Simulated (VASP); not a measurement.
Calculation: PBEsol GGA, VASP's PBE PAW potentials (set 64) (plane waves; VASP 6.6.1).

VASP ran on this input.

### INCAR
```
SYSTEM = SiC
PREC = Accurate
ENCUT = 620
EDIFF = 1E-6
NELM = 100
ALGO = Normal
LREAL = .FALSE.
LASPH = .TRUE.
ISMEAR = 0
SIGMA = 0.05
GGA = PS
LWAVE = .FALSE.
LCHARG = .FALSE.
IBRION = 2
ISIF = 3
NSW = 40
EDIFFG = -0.02
PSTRESS = 50
```

KPOINTS:
```
Automatic mesh
0
Gamma
8 8 5
0 0 0
```

POSCAR:
```
SiC
1
    3.0780736124     0.0000000000     0.0000000000
   -1.5390368062     2.6656894968     0.0000000000
    0.0000000000     0.0000000000     5.0489366021
Si C
2 2
Direct
  0.3333330000   0.6666670000   0.9995364237
  0.6666670000   0.3333330000   0.4995364237
  0.3333330000   0.6666670000   0.3754635763
  0.6666670000   0.3333330000   0.8754635763
```

POTCAR, in this order: Si C (PBE.64 set). Program: vasp_std.

Output

**OSZICAR**
```
       N       E                     dE             d eps       ncg     rms          rms(c)
DAV:   1     0.426546049339E+02    0.42655E+02   -0.83126E+03   720   0.138E+03
DAV:   2    -0.318527903568E+02   -0.74507E+02   -0.69138E+02  1016   0.204E+02
DAV:   3    -0.353803470783E+02   -0.35276E+01   -0.35076E+01   940   0.447E+01
DAV:   4    -0.354245592130E+02   -0.44212E-01   -0.44150E-01   896   0.576E+00
DAV:   5    -0.354252823270E+02   -0.72311E-03   -0.72302E-03   932   0.713E-01    0.123E+01
DAV:   6    -0.319799623052E+02    0.34453E+01   -0.99040E+00   892   0.200E+01    0.561E+00
DAV:   7    -0.318538155886E+02    0.12615E+00   -0.87541E-01   924   0.623E+00    0.238E+00
DAV:   8    -0.318262971885E+02    0.27518E-01   -0.50348E-02   856   0.164E+00    0.505E-01
DAV:   9    -0.318241518364E+02    0.21454E-02   -0.59360E-03   884   0.566E-01    0.128E-01
DAV:  10    -0.318242609810E+02   -0.10914E-03   -0.44057E-04   856   0.157E-01    0.512E-02
DAV:  11    -0.318242601924E+02    0.78859E-06   -0.45133E-05   896   0.549E-02    0.107E-02
DAV:  12    -0.318242605688E+02   -0.37648E-06   -0.20118E-06   696   0.111E-02
   1 F= -.30531411E+02 E0= -.30531411E+02  d E =-.305314E+02
       N       E                     dE             d eps       ncg     rms          rms(c)
DAV:   1    -0.317839530025E+02    0.40307E-01   -0.10903E+00   844   0.965E+00    0.129E+00
DAV:   2    -0.317622921440E+02    0.21661E-01   -0.44322E-02   860   0.165E+00    0.630E-01
DAV:   3    -0.317570325404E+02    0.52596E-02   -0.11123E-02   868   0.738E-01    0.121E-01
DAV:   4    -0.317564808382E+02    0.55170E-03   -0.10798E-03   884   0.225E-01    0.517E-02
DAV:   5    -0.317564224477E+02    0.58391E-04   -0.85753E-05   844   0.674E-02    0.485E-02
DAV:   6    -0.317564211060E+02    0.13416E-05   -0.47083E-06   900   0.186E-02    0.150E-02
DAV:   7    -0.317564193282E+02    0.17778E-05   -0.33987E-06   796   0.118E-02    0.324E-03
DAV:   8    -0.317564192307E+02    0.97524E-07   -0.55044E-08   460   0.223E-03
   2 F= -.30525016E+02 E0= -.30525016E+02  d E =0.639559E-02
       N       E                     dE             d eps       ncg     rms          rms(c)
DAV:   1    -0.318189743150E+02   -0.62555E-01   -0.31243E-01   824   0.508E+00    0.691E-01
DAV:   2    -0.318126144815E+02    0.63598E-02   -0.11788E-02   848   0.862E-01    0.340E-01
DAV:   3    -0.318110547360E+02    0.15597E-02   -0.34372E-03   880   0.405E-01    0.655E-02
DAV:   4    -0.318108874291E+02    0.16731E-03   -0.38862E-04   888   0.133E-01    0.272E-02
DAV:   5    -0.318108652177E+02    0.22211E-04   -0.38244E-05   856   0.437E-02    0.252E-02
DAV:   6    -0.318108608481E+02    0.43696E-05   -0.16945E-06   584   0.114E-02    0.868E-03
DAV:   7    -0.318108610725E+02   -0.22442E-06   -0.13921E-06   448   0.792E-03
   3 F= -.30546474E+02 E0= -.30546474E+02  d E =-.150627E-01
```

### OUTCAR
```
------------------------ aborting loop because EDIFF is reached ----------------------------------------
  FORCE on cell =-STRESS in cart. coord.  units (eV):
  Direction    XX          YY          ZZ          XY          YZ          ZX
  --------------------------------------------------------------------------------------
  Total        1.2640752      1.2640748      1.2477107      0.0000000      0.0000000     -0.0000000
  in kB       49.9876652     49.9876484     49.3405327      0.0000000      0.0000000     -0.0000000
  external PRESSURE =      -0.2280512 kB  Pullay stress =      50.0000000 kB
  volume of cell :       40.52
      direct lattice vectors                 reciprocal lattice vectors
     3.055060053  0.000000000  0.000000000     0.327325808  0.188981675 -0.000000000
    -1.527530027  2.645759174  0.000000000     0.000000000  0.377963350  0.000000000
     0.000000000  0.000000000  5.012456077     0.000000000  0.000000000  0.199502995
  FREE ENERGIE OF THE ION-ELECTRON SYSTEM (eV)
  ---------------------------------------------------
  free  energy   TOTEN  =       -31.8108610725 eV

  energy  without entropy=      -31.8108610725  energy(sigma->0) =      -31.81086107
  enthalpy is  TOTEN    =       -30.5464739496 eV   P V=        1.2643871230

 reached required accuracy - stopping structural energy minimisation
```
(Selected blocks of OUTCAR.)

CONTCAR:
```
SiC
   1.00000000000000
     3.0550600532803451    0.0000000000000000    0.0000000000000000
    -1.5275300266401726    2.6457591735901533    0.0000000000000000
     0.0000000000000000    0.0000000000000000    5.0124560768457638
  Si              C
     2     2
Direct
     0.3333330000000032    0.6666669999999968    0.9995576854893550
     0.6666669999999968    0.3333330000000032    0.4995576854893550
     0.3333330000000032    0.6666669999999968    0.3754423145106450
     0.6666669999999968    0.3333330000000032    0.8754423145106450
```

OUTCAR:
```
 val. band max:        8.4442260706   @ k =   0.0000   0.0000   0.0000

 cond. band min:      10.7892117047   @ k =   0.3750   0.2500   0.0000


 Fermi energy:         8.6818135742

 k-point     1 :       0.0000    0.0000    0.0000
  band No.  band energies     occupation
      1      -7.3114      2.00000
      2      -3.6276      2.00000
      3      -0.4367      2.00000
      4       7.1113      2.00000
      5       7.1114      2.00000
      6       8.3345      2.00000
      7       8.4442      2.00000
      8       8.4442      2.00000
      9      13.3564      0.00000
     10      14.8156      0.00000
     11      15.1604      0.00000
     12      15.1604      0.00000

 k-point     2 :       0.1250   -0.0000    0.0000
  band No.  band energies     occupation
      1      -7.0354      2.00000
      2      -3.3931      2.00000
      3      -0.1801      2.00000
      4       5.7069      2.00000
      5       6.6648      2.00000
      6       7.4816      2.00000
      7       8.1418      2.00000
      8       8.2886      2.00000
      9      13.6982      0.00000
     10      14.9281      0.00000
     11      15.4708      0.00000
     12      15.6932      0.00000

 k-point     3 :       0.2500   -0.0000    0.0000
  band No.  band energies     occupation
      1      -6.2244      2.00000
      2      -2.7451      2.00000
      3       0.5310      2.00000
      4       3.2274      2.00000
      5       5.4716      2.00000
      6       5.8719      2.00000
      7       7.4112      2.00000
      8       7.8378      2.00000
      9      12.4567      0.00000
     10      14.2257      0.00000
     11      15.8697      0.00000
     12      16.1474      0.00000

 k-point     4 :       0.3750   -0.0000    0.0000
  band No.  band energies     occupation
      1      -4.9627      2.00000
      2      -2.0771      2.00000
      3       0.7291      2.00000
      4       2.1034      2.00000
      5       3.3808      2.00000
      6       5.2722      2.00000
...
```

Energy and stress use the plane-wave basis of the starting cell.

The structure was generated: SiC was put into the wurtzite type (P6_3mc), which need not be its known phase. This run relaxes it under an external pressure of 5 GPa. Symmetry was kept, so distortions that lower it aren't found.
